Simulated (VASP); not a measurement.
Band gaps of CdS (space group P6_3mc) from VASP (PAW), without and with spin-orbit coupling. Semilocal levels are at their own relaxed cell, hybrids and mBJ at PBE's; 0.00 means no gap at that level.

The cell of the PBEsol run:

Space group P6₃mc (No. 186); a = b = 4.1245 Å, c = 6.7204 Å, α = β = 90.00°, γ = 120.00°

| atom | site | symmetry | x | y | z |
|---|---|---|---|---|---|
| Cd | 2b | 3m. | 0.3333 | 0.6667 | 0.4995 |
| S | 2b | 3m. | 0.6667 | 0.3333 | 0.3755 |

```tsv
level	gap without SOC (eV)	gap with SOC (eV)	shift (eV)
PBEsol	1.09	___	___
```

Some entries are withheld; supply them.

- PBEsol, gap with SOC (eV): 1.07
- PBEsol, shift (eV): -0.02

Only levels that ran to the end are used. Left out are those held back, those with too coarse a band path, GW runs whose mesh misses a band edge, hybrids' fits of cells that aren't cubic and levels without matching references; a question may draw on a part of the rest.

The structure comes from a measured CdS entry (P6_3mc) of the Crystallography Open Database, whose conditions weren't checked. It was relaxed first. Symmetry was kept, so distortions that lower it aren't found.
